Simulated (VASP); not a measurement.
# Cd4Te3Se in VASP: notebook

Runs on Cd4Te3Se. Level: PBE. Tasks: single point.

Everything below comes from runs of VASP 6.6.1. Logs are shortened: lines on timing, memory, paths and dates and some standing lists are left out, and cuts for length are marked.

**1. The cell of the first run**

Symmetry: P3m1, No. 156, trigonal system. The conventional cell has a = 4.605 Å, b = 4.605 Å, c = 15.072 Å, α = 90.00°, β = 90.00°, γ = 120.00°. Within 3.6 Å of Cd (site symmetry 3m) lie 3 Se at 2.76 Å and 1 Te at 2.87 Å. Cd (site symmetry 3m) has 4 Te at 2.84 to 2.86 Å within 3.7 Å. Cd (site symmetry 3m) has 4 Te at 2.84 to 2.86 Å within 3.7 Å. Within 3.5 Å of Cd (site symmetry 3m) lie 1 Se at 2.69 Å and 3 Te at 2.84 Å. Within 3.7 Å of Te (site symmetry 3m) lie 4 Cd at 2.84 to 2.87 Å. Te (site symmetry 3m) has 4 Cd at 2.84 to 2.86 Å within 3.7 Å. Te (site symmetry 3m) has 4 Cd at 2.84 to 2.86 Å within 3.7 Å. Within 3.5 Å of Se (site symmetry 3m) lie 4 Cd at 2.69 to 2.76 Å.

**2. Single point, PBE**

The input, INCAR:

```
  PREC = Accurate
  ENCUT = 500
  EDIFF = 1E-6
  ISMEAR = 0
  SIGMA = 0.1
  LREAL = F
  LASPH = T
  NELM = 120
  ALGO = Normal
  ISIF = 2
  LWAVE = F
  LCHARG = T
  GGA = PE
  LELF = T
  LVHAR = T
  NBANDS = 46
  GGA_COMPAT = F
```

The input, KPOINTS:

```
Automatic mesh
0
Gamma
  3 3 1
```

The input, POSCAR:

```
Cd4Te3Se
1.0
    4.6045501233      0.0000000289      0.0000000000
   -2.3022750867      3.9876573654      0.0000000000
    0.0000000000      0.0000000000     15.0715027000
Cd Te Se
4 3 1
Direct
    0.6666666667      0.3333333333      0.2393290000
    0.6666666667      0.3333333333      0.7540460000
    0.3333333333      0.6666666667      0.4969090000
    0.3333333333      0.6666666667      0.0110850000
    0.6666666667      0.3333333333      0.4299830000
    0.6666666667      0.3333333333      0.9439990000
    0.3333333333      0.6666666667      0.6869510000
    0.3333333333      0.6666666667      0.1894170000
```

Potentials or basis: VASP PAW PBE potentials, release 64 (Cd, Te, Se).

Launch:

```console
> cat potpaw_PBE.64/Cd/POTCAR potpaw_PBE.64/Te/POTCAR potpaw_PBE.64/Se/POTCAR > POTCAR
> mpirun -np 1 vasp_std > vasp.out
```

OUTCAR:

```text
PREC = Accurate
   ENCUT = 500
   EDIFF = 1E-6
   ISMEAR = 0
   LREAL = F
   LASPH = T
   NELM = 120
   ISIF = 2
   GGA = PE

 ion  position               nearest neighbor table
   1  0.667  0.333  0.239-   8 2.76   8 2.76   8 2.76   5 2.87
   2  0.667  0.333  0.754-   7 2.84   7 2.84   7 2.84   6 2.86
   3  0.333  0.667  0.497-   5 2.84   5 2.84   5 2.84   7 2.86
   4  0.333  0.667  0.011-   8 2.69   6 2.84   6 2.84   6 2.84
   5  0.667  0.333  0.430-   3 2.84   3 2.84   3 2.84   1 2.87
   6  0.667  0.333  0.944-   4 2.84   4 2.84   4 2.84   2 2.86
   7  0.333  0.667  0.687-   2 2.84   2 2.84   2 2.84   3 2.86
   8  0.333  0.667  0.189-   4 2.69   1 2.76   1 2.76   1 2.76

  LATTYP: Found a hexagonal cell.
 ALAT       =     4.6045501233
 C/A-ratio  =     3.2731759448

  Lattice vectors:

 A1 = (   4.6045501233,   0.0000000289,   0.0000000000)
 A2 = (  -2.3022750867,   3.9876573654,   0.0000000000)
 A3 = (   0.0000000000,   0.0000000000,  15.0715027000)

Analysis of symmetry for initial positions (statically):
=====================================================================
 Subroutine PRICEL returns:
 Original cell was already a primitive cell.

 Routine SETGRP: Setting up the symmetry group for a
 hexagonal supercell.

 Subroutine GETGRP returns: Found  6 space group operations
 (whereof  6 operations were pure point group operations)
 out of a pool of 24 trial point group operations.

The static configuration has the point symmetry C_3v.

Analysis of symmetry for dynamics (positions and initial velocities):
=====================================================================
 Subroutine PRICEL returns:
 Original cell was already a primitive cell.

 Routine SETGRP: Setting up the symmetry group for a
 hexagonal supercell.

 Subroutine GETGRP returns: Found  6 space group operations
 (whereof  6 operations were pure point group operations)
 out of a pool of 24 trial point group operations.

The dynamic configuration has the point symmetry C_3v.

 Subroutine INISYM returns: Found  6 space group operations
 (whereof  6 operations are pure point group operations),
 and found     1 'primitive' translations

----------------------------------------------------------------------------------------

                                     Primitive cell

  volume of cell :     276.7334

  direct lattice vectors                    reciprocal lattice vectors
     4.604550123  0.000000029  0.000000000     0.217176482  0.125386902  0.000000000
    -2.302275087  3.987657365  0.000000000    -0.000000002  0.250773801  0.000000000
     0.000000000  0.000000000 15.071502700     0.000000000  0.000000000  0.066350385

  length of vectors
     4.604550123  4.604550123 15.071502700     0.250773801  0.250773801  0.066350385

  position of ions in fractional coordinates (direct lattice)
     0.666666667  0.333333333  0.239329000
     0.666666667  0.333333333  0.754046000
     0.333333333  0.666666667  0.496909000
     0.333333333  0.666666667  0.011085000
     0.666666667  0.333333333  0.429983000
     0.666666667  0.333333333  0.943999000
     0.333333333  0.666666667  0.686951000
     0.333333333  0.666666667  0.189417000

  ion indices of the primitive-cell ions
   primitive index   ion index
                 1           1
                 2           2
                 3           3
                 4           4
                 5           5
                 6           6
                 7           7
                 8           8

----------------------------------------------------------------------------------------

 KPOINTS: Automatic mesh

Automatic generation of k-mesh.
 Grid dimensions read from file:
 generate k-points for:    3    3    1

 Generating k-lattice:

  Cartesian coordinates                     Fractional coordinates (reciprocal lattice)
     0.072392161  0.041795634  0.000000000     0.333333333  0.000000000  0.000000000
    -0.000000001  0.083591267  0.000000000     0.000000000  0.333333333  0.000000000
     0.000000000  0.000000000  0.066350385     0.000000000  0.000000000  1.000000000

  Length of vectors
     0.083591267  0.083591267  0.066350385

  Shift w.r.t. Gamma in fractional coordinates (k-lattice)
     0.000000000  0.000000000  0.000000000

 Subroutine IBZKPT returns following result:
 ===========================================

 Found      3 irreducible k-points:

 Following reciprocal coordinates:
            Coordinates               Weight
  0.000000  0.000000  0.000000      1.000000
  0.333333  0.000000  0.000000      6.000000
  0.333333  0.333333  0.000000      2.000000
   k-points           NKPTS =      3   k-points in BZ     NKDIM =      3   number of bands    NBANDS=     46
   number of dos      NEDOS =    301   number of ions     NIONS =      8
   total plane-waves  NPLWV = 145152
   dimension x,y,z NGX =    36 NGY =   36 NGZ =  112
   dimension x,y,z NGXF=    72 NGYF=   72 NGZF=  224
   ions per type =               4   3   1
   NGX,Y,Z   is equivalent  to a cutoff of  13.00, 13.00, 12.35 a.u.
   NGXF,Y,Z  is equivalent  to a cutoff of  26.00, 26.00, 24.71 a.u.
 SYSTEM =  unknown system
   PREC   = accura    normal or accurate (medium, high low for compatibility)
   ISTART =      0    job   : 0-new  1-cont  2-samecut
   ICHARG =      2    charge: 1-file 2-atom 10-const
   ISPIN  =      1    spin polarized calculation?
   LNONCOLLINEAR =      F non collinear calculations
   LSORBIT =      F    spin-orbit coupling
   LASPH  =      T    aspherical Exc in radial PAW
   ENCUT  =  500.0 eV  36.75 Ry    6.06 a.u.   8.40  8.40 27.48*2*pi/ulx,y,z
   NELM   =    120;   NELMIN=  2; NELMDL= -5     # of ELM steps
   EDIFF  = 0.1E-05   stopping-criterion for ELM
   LREAL  =      F    real-space projection
   EDIFFG = 0.1E-04   stopping-criterion for IOM
   NSW    =      0    number of steps for IOM
   IBRION =     -1    ionic relax: 0-MD 1-quasi-New 2-CG
   NFREE  =      0    steps in history (QN), initial steepest desc. (CG)
   ISIF   =      2    stress and relaxation
   ISYM   =      2    0-nonsym 1-usesym 2-fastsym
   POTIM  = 0.5000    time-step for ionic-motion
   TEBEG  =    0.0;   TEEND  =   0.0 temperature during run
   PSTRESS=    0.0 pullay stress
   NELECT =      72.0000    total number of electrons
   NUPDOWN=      -1.0000    fix difference up-down
   EMIN   =  10.00;   EMAX   =-10.00  energy-range for DOS
   EFERMI =   0.00;   METHOD = LEGACY
   ISMEAR =     0;   SIGMA  =   0.10  broadening in eV -4-tet -1-fermi 0-gaus
   EFERMI_NEDOS =   21; number of points for ismear=-14 and -15
   IALGO  =     38    algorithm
   IMIX   =      4    mixing-type and parameters
     AMIX     =   0.40;   BMIX     =  1.00
     AMIX_MAG =   1.60;   BMIX_MAG =  1.00
  volume/ion in A,a.u.               =      34.59       233.44
  Fermi-wavevector in a.u.,A,eV,Ry     =   1.045118  1.974986 14.861244  1.092271
  Thomas-Fermi vector in A             =   2.179899
   LORBIT       =      0    0 simple, 1 ext, 2 COOP (PROOUT), +10 PAW based schemes
   GGA     = PE    functional components
   LHFCALC =     F    Hartree Fock is set to
   AEXX    =    0.0000 exact exchange contribution
   IVDW    =     0    specifies the selected vdW correction
   LEPSILON=     F    determine dielectric tensor
   LRPA    =     F    only Hartree local field effects (RPA)
 non-spin polarized calculation
 Gauss-broadening in eV      SIGMA  =   0.10
  energy-cutoff  :      500.00
  volume of cell :      276.73
 maximum number of plane-waves:      7069
 NGX is ok and might be reduce to    36
   NGX = 17   NGY = 17   NGZ = 55

 number of electron      72.0000024 magnetization

 Free energy of the ion-electron system (eV)
  ---------------------------------------------------
  ext. energy  EPLUGINS =         0.00000000
  ---------------------------------------------------
  free energy    TOTEN  =       -19.35831861 eV

  energy without entropy =      -19.35628716  energy(sigma->0) =      -19.35730289

 E-fermi :   1.8446     XC(G=0):  -8.3587

 val. band max:        1.6876896519   @ k =   0.0000   0.0000   0.0000
 cond. band min:       1.9814801948   @ k =   0.0000   0.0000   0.0000
 fundamental gap:      0.2937905429
 Fermi energy:         1.8446197542

 k-point     1 :       0.0000    0.0000    0.0000
  band No.  band energies     occupation
      1     -10.6923      2.00000
      2      -9.1721      2.00000
      3      -9.0448      2.00000
      4      -8.9289      2.00000
      5      -6.5184      2.00000
      6      -6.5184      2.00000
[... 38 lines left out ...]
     45       6.7835      0.00000
     46       6.7835      0.00000

 k-point     2 :       0.3333    0.0000    0.0000
  band No.  band energies     occupation
      1     -10.5685      2.00000
      2      -8.9384      2.00000
      3      -8.8609      2.00000
      4      -8.8063      2.00000
      5      -6.4828      2.00000
      6      -6.4627      2.00000
[... 38 lines left out ...]
     45       7.0054      0.00000
     46       7.7994      0.00000

 k-point     3 :       0.3333    0.3333    0.0000
  band No.  band energies     occupation
      1     -10.5072      2.00000
      2      -8.7898      2.00000
      3      -8.7852      2.00000
      4      -8.7724      2.00000
      5      -6.4633      2.00000
      6      -6.4523      2.00000
[... 38 lines left out ...]
     45       7.4212      0.00000
     46       7.8229      0.00000

------------------------ aborting loop because EDIFF is reached ----------------------------------------

  FORCE on cell =-STRESS in cart. coord.  units (eV):
  Direction    XX          YY          ZZ          XY          YZ          ZX
  --------------------------------------------------------------------------------------
  -------------------------------------------------------------------------------------
  Total        1.3862319      1.3862319     -0.3008106     -0.0000000     -0.0000000      0.0000000
  in kB        8.0257363      8.0257363     -1.7415747     -0.0000000     -0.0000000      0.0000000
  external PRESSURE =       4.7699659 kB  Pullay stress =       0.0000000 kB

 VOLUME and BASIS-vectors are now :
 -----------------------------------------------------------------------------
  energy-cutoff  :      500.00
  volume of cell :      276.73
      direct lattice vectors                 reciprocal lattice vectors
     4.604550123  0.000000029  0.000000000     0.217176482  0.125386902  0.000000000
    -2.302275087  3.987657365  0.000000000    -0.000000002  0.250773801  0.000000000
     0.000000000  0.000000000 15.071502700     0.000000000  0.000000000  0.066350385

 POSITION                                       TOTAL-FORCE (eV/Angst)
 -----------------------------------------------------------------------------------
      2.30228      1.32922      3.60705        -0.000000     -0.000000      0.060897
      2.30228      1.32922     11.36461         0.000000     -0.000000      0.062897
     -0.00000      2.65844      7.48917        -0.000000      0.000000      0.061908
     -0.00000      2.65844      0.16707        -0.000000      0.000000      0.049145
      2.30228      1.32922      6.48049        -0.000000     -0.000000     -0.073125
      2.30228      1.32922     14.22748        -0.000000      0.000000     -0.069991
     -0.00000      2.65844     10.35338         0.000000     -0.000000     -0.064944
     -0.00000      2.65844      2.85480         0.000000     -0.000000     -0.026787
 -----------------------------------------------------------------------------------
    total drift:                               -0.000000     -0.000000     -0.000291

  FREE ENERGIE OF THE ION-ELECTRON SYSTEM (eV)
  ---------------------------------------------------
  free  energy   TOTEN  =       -19.3583186115 eV

  energy  without entropy=      -19.3562871587  energy(sigma->0) =      -19.35730289
```

It took 60 s on 1 thread of Intel Xeon 8259CL, shared host; peak memory 0.39 GiB.

What came out:

- Free energy: -19.3583 eV
- Pressure: 0.5 GPa
- Largest force: 0.073 eV/Å
- Band gap on the k mesh: 0.29 eV

Forces on the atoms (eV/Å):
```
Cd   0.000  0.000  0.061
Cd   0.000  0.000  0.063
Cd   0.000  0.000  0.062
Cd   0.000  0.000  0.049
Te   0.000  0.000 -0.073
Te   0.000  0.000 -0.070
Te   0.000  0.000 -0.065
Se   0.000  0.000 -0.027
```

Levels at points of the mesh, in eV from the valence-band top:
| k point | band 32 | band 33 | band 34 | band 35 | band 36 | band 37 | band 38 | band 39 | band 40 | band 41 |
| --- | --- | --- | --- | --- | --- | --- | --- | --- | --- | --- |
| (0.00, 0.00, 0.00) | -0.29 | -0.29 | -0.22 | 0.00 | 0.00 | 0.29 | 1.54 | 1.93 | 2.11 | 4.70 |

Caveat: the k points lie up to 0.53 Å⁻¹ apart; semilocal functionals underestimate gaps, and a narrow one can read as zero; spin-orbit coupling is left out, which moves the levels of the heavy elements.

**3. Single point, PBE**

This run uses another cell than the first one, of 34.91 Å³/atom.

The input, INCAR:

```
SYSTEM = Cd4Te3Se
ALGO     = Normal         ! electronic algorithm
EDIFF    = 1E-6           ! SCF threshold, eV
ENCUT    = 500            ! plane-wave cutoff, eV
GGA      = PE             ! functional
GGA_COMPAT= .FALSE.      
ISIF     = 2              ! what is computed and relaxed
ISMEAR   = 0              ! smearing method
LASPH    = .TRUE.         ! aspherical terms in the spheres
LCHARG   = .FALSE.        ! write CHGCAR
LREAL    = .FALSE.        ! projectors in reciprocal space
LWAVE    = .FALSE.        ! write WAVECAR
NBANDS   = 46             ! bands
NELM     = 120            ! most SCF steps
PREC     = Accurate       ! precision mode
SIGMA    = 0.1            ! smearing width, eV
```

The input, KPOINTS:

```
k-points
0
G
  3 3 1
  0 0 0
```

The input, POSCAR:

```
Cd4Te3Se
1.0
    4.6468388550     -0.0007684165     -0.0005841207
   -2.3240686081      4.0239423326      0.0005946377
   -0.0005250044      0.0013180185     14.9352765834
Cd Te Se
4 3 1
Direct
    0.6666979150      0.3323770998      0.2391144686
    0.6673566934      0.3340168071      0.7535960632
    0.3331968053      0.6674689163      0.4963834109
    0.3327839325      0.6660356501      0.0109525784
    0.6664775053      0.3341093782      0.4301826142
    0.6661323955      0.3328701039      0.9442507926
    0.3340094238      0.6673203068      0.6871343739
    0.3333453291      0.6658017379      0.1901046982
```

Potentials or basis: VASP PAW PBE potentials, release 64 (Cd, Te, Se).

Launch:

```console
> cat potpaw_PBE.64/Cd/POTCAR potpaw_PBE.64/Te/POTCAR potpaw_PBE.64/Se/POTCAR > POTCAR
> mpirun -np 1 vasp_std > vasp.out
```

Run time: 96 s. Hardware: 1 thread of Intel Xeon 8259CL, shared host; peak memory 0.38 GiB.

It converged, with:

```
Free energy            : -19.3721 eV
Pressure               : 0.1 GPa
Largest force          : 0.014 eV/Å
Band gap on the k mesh : 0.32 eV
```

Forces on the atoms (eV/Å):
```
Cd  -0.001  0.001  0.000
Cd   0.000 -0.001  0.001
Cd   0.001 -0.001  0.002
Cd   0.000  0.001 -0.010
Te   0.001  0.000 -0.002
Te   0.000  0.000 -0.002
Te   0.000 -0.001 -0.004
Se   0.000  0.001  0.014
```

Levels at points of the mesh, in eV from the valence-band top:
| k point | band 32 | band 33 | band 34 | band 35 | band 36 | band 37 | band 38 | band 39 | band 40 | band 41 |
| --- | --- | --- | --- | --- | --- | --- | --- | --- | --- | --- |
| (0.00, 0.00, 0.00) | -0.31 | -0.31 | -0.16 | 0.00 | 0.00 | 0.32 | 1.49 | 1.88 | 2.06 | 4.67 |

Caveat: the k points lie up to 0.52 Å⁻¹ apart; semilocal functionals underestimate gaps, and a narrow one can read as zero; spin-orbit coupling is left out, which moves the levels of the heavy elements.

[end of part 1 of 2]
